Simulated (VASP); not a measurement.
Calculation: PBE GGA, VASP's PBE PAW potentials (set 64) (plane waves; VASP).

VASP ran on this input.

POSCAR:
```
AgCl
1
    0.0000000000     2.8309907577     2.8309907577
    2.8309907577     0.0000000000     2.8309907577
    2.8309907577     2.8309907577     0.0000000000
Ag Cl
1 1
Direct
  0.0000000000   0.0000000000   0.0000000000
  0.5000000000   0.5000000000   0.5000000000
```

KPOINTS:
```
Automatic mesh
0
Gamma
6 6 6
0 0 0
```

### INCAR
```
ALGO=Normal
EDIFF=1E-6
ENCUT=520
GGA=PE
ISMEAR=0
LASPH=T
LCHARG=F
LMAXMIX=4
LREAL=F
LWAVE=T
NELM=100
PREC=Accurate
SIGMA=0.05
SYSTEM=AgCl
```

POTCAR, in this order: Ag Cl (PBE.64 set). Program: vasp_std.

Output

OSZICAR:
```
       N       E                     dE             d eps       ncg     rms          rms(c)
DAV:   1     0.997450694992E+02    0.99745E+02   -0.87799E+03   432   0.123E+03
DAV:   2    -0.115553022805E+01   -0.10090E+03   -0.94893E+02   496   0.249E+02
DAV:   3    -0.555692210004E+01   -0.44014E+01   -0.43896E+01   466   0.554E+01
DAV:   4    -0.559384965246E+01   -0.36928E-01   -0.36924E-01   461   0.568E+00
DAV:   5    -0.559442023327E+01   -0.57058E-03   -0.57058E-03   491   0.716E-01    0.539E+00
DAV:   6    -0.540083739007E+01    0.19358E+00   -0.34598E-01   457   0.791E+00    0.357E+00
DAV:   7    -0.539694803287E+01    0.38894E-02   -0.10491E-01   421   0.260E+00    0.186E+00
DAV:   8    -0.539632107710E+01    0.62696E-03   -0.62319E-03   436   0.977E-01    0.287E-01
DAV:   9    -0.539636431713E+01   -0.43240E-04   -0.75844E-04   466   0.424E-01    0.526E-02
DAV:  10    -0.539644687152E+01   -0.82554E-04   -0.15400E-04   421   0.120E-01    0.310E-02
DAV:  11    -0.539645317632E+01   -0.63048E-05   -0.59560E-06   451   0.223E-02    0.554E-03
DAV:  12    -0.539645318191E+01   -0.55829E-08   -0.29949E-07   258   0.682E-03
   1 F= -.53964532E+01 E0= -.53964532E+01  d E =-.180371E-12
```

File OUTCAR:
```
------------------------ aborting loop because EDIFF is reached ----------------------------------------
  FORCE on cell =-STRESS in cart. coord.  units (eV):
  Direction    XX          YY          ZZ          XY          YZ          ZX
  --------------------------------------------------------------------------------------
  Total       -0.3269616     -0.3269616     -0.3269616      0.0000000      0.0000000     -0.0000000
  in kB      -11.5441512    -11.5441512    -11.5441512      0.0000000      0.0000000     -0.0000000
  external PRESSURE =     -11.5441512 kB  Pullay stress =       0.0000000 kB
  volume of cell :       45.38
      direct lattice vectors                 reciprocal lattice vectors
     0.000000000  2.830990758  2.830990758    -0.176616613  0.176616613  0.176616613
     2.830990758  0.000000000  2.830990758     0.176616613 -0.176616613  0.176616613
     2.830990758  2.830990758  0.000000000     0.176616613  0.176616613 -0.176616613
  FREE ENERGIE OF THE ION-ELECTRON SYSTEM (eV)
  ---------------------------------------------------
  free  energy   TOTEN  =        -5.3964531819 eV

  energy  without entropy=       -5.3964531819  energy(sigma->0) =       -5.39645318
```
(Selected blocks of OUTCAR.)

The compound is AgCl in the rock salt structure. An earlier relaxation changed the volume by +6 %, but the cell isn't at equilibrium in this run: the negative pressure (-11.5 kB) means that it would still shrink.
